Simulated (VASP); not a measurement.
Output of a VASP run:

### OSZICAR
```
       N       E                     dE             d eps       ncg     rms          rms(c)
DAV:   1     0.298977653213E+03    0.29898E+03   -0.22540E+04   390   0.102E+03
DAV:   2    -0.245050116293E+02   -0.32348E+03   -0.31586E+03   390   0.305E+02
DAV:   3    -0.413185686680E+02   -0.16814E+02   -0.16722E+02   404   0.593E+01
DAV:   4    -0.416009845884E+02   -0.28242E+00   -0.28204E+00   382   0.775E+00
DAV:   5    -0.416062576204E+02   -0.52730E-02   -0.52705E-02   414   0.905E-01    0.261E+01
DAV:   6    -0.403797442013E+02    0.12265E+01   -0.15327E+01   340   0.197E+01    0.787E+00
DAV:   7    -0.400773222960E+02    0.30242E+00   -0.97770E+00   341   0.137E+01    0.694E+00
DAV:   8    -0.397241939312E+02    0.35313E+00   -0.15915E+00   393   0.621E+00    0.169E+00
DAV:   9    -0.397305490034E+02   -0.63551E-02   -0.14242E-01   399   0.171E+00    0.946E-01
DAV:  10    -0.397257942330E+02    0.47548E-02   -0.29142E-02   393   0.949E-01    0.140E-01
DAV:  11    -0.397260358300E+02   -0.24160E-03   -0.85805E-04   381   0.153E-01    0.406E-02
DAV:  12    -0.397260524093E+02   -0.16579E-04   -0.17276E-04   369   0.773E-02    0.171E-02
DAV:  13    -0.397260675138E+02   -0.15104E-04   -0.24567E-05   333   0.246E-02    0.987E-03
DAV:  14    -0.397260679920E+02   -0.47827E-06   -0.54438E-06   343   0.128E-02
   1 F= -.39726068E+02 E0= -.39726068E+02  d E =-.178209E-09
```

File OUTCAR:
```
------------------------ aborting loop because EDIFF is reached ----------------------------------------
  FORCE on cell =-STRESS in cart. coord.  units (eV):
  Direction    XX          YY          ZZ          XY          YZ          ZX
  --------------------------------------------------------------------------------------
  Total        4.7209709      4.7209726      5.8936868     -0.0000000     -0.0000000     -0.0000000
  in kB       63.9547184     63.9547415     79.8414320     -0.0000000     -0.0000000     -0.0000000
  external PRESSURE =      69.2502973 kB  Pullay stress =       0.0000000 kB
  volume of cell :      118.27
      direct lattice vectors                 reciprocal lattice vectors
     1.631606000 -2.826025000  0.000000000     0.306446532 -0.176926956  0.000000000
     1.631606000  2.826025000  0.000000000     0.306446532  0.176926956  0.000000000
     0.000000000  0.000000000 12.824724000     0.000000000  0.000000000  0.077974388
  FREE ENERGIE OF THE ION-ELECTRON SYSTEM (eV)
  ---------------------------------------------------
  free  energy   TOTEN  =       -39.7260679920 eV

  energy  without entropy=      -39.7260679919  energy(sigma->0) =      -39.72606799
```
(Selected blocks of OUTCAR.)

File POSCAR:
```
MoSe2
1
    1.6316060000    -2.8260250000     0.0000000000
    1.6316060000     2.8260250000     0.0000000000
    0.0000000000     0.0000000000    12.8247240000
Mo Se
2 4
Direct
  0.3333330000   0.6666670000   0.2500000000
  0.6666670000   0.3333330000   0.7500000000
  0.3333330000   0.6666670000   0.8790000000
  0.6666670000   0.3333330000   0.3790000000
  0.6666670000   0.3333330000   0.1210000000
  0.3333330000   0.6666670000   0.6210000000
```

Reconstruct the remaining input files.

One answer among several that fit: the input of the run itself, PBE GGA, plane waves, VASP's PBE PAW potentials (set 64).

### INCAR
```
# general
SYSTEM  = MoSe2
PREC    = Accurate
ENCUT   = 300
LREAL   = F
LASPH   = T

# electronic loop
EDIFF   = 1E-6
NELM    = 100
ALGO    = Normal
LMAXMIX = 4

# smearing
ISMEAR  = -1
SIGMA   = 0.02

# functional
GGA     = PE

# ions
ISIF    = 2

# output
LWAVE   = F
LCHARG  = F
```

### KPOINTS
```
K-points
0
Gamma
5 5 1
0 0 0
```

POTCAR, in this order: Mo_sv Se (PBE.64 set). Program: vasp_std.

At this cut-off the stress carries a Pulay error, which pulls relaxed volumes low.

The structure is a typed MoSe2 crystal. The cell was not relaxed at this level, and its volume differs by -5.9 % from the start's. The k-mesh is coarse (spacing up to 0.49 per Å, 2π included), so the numbers may not be converged in it.
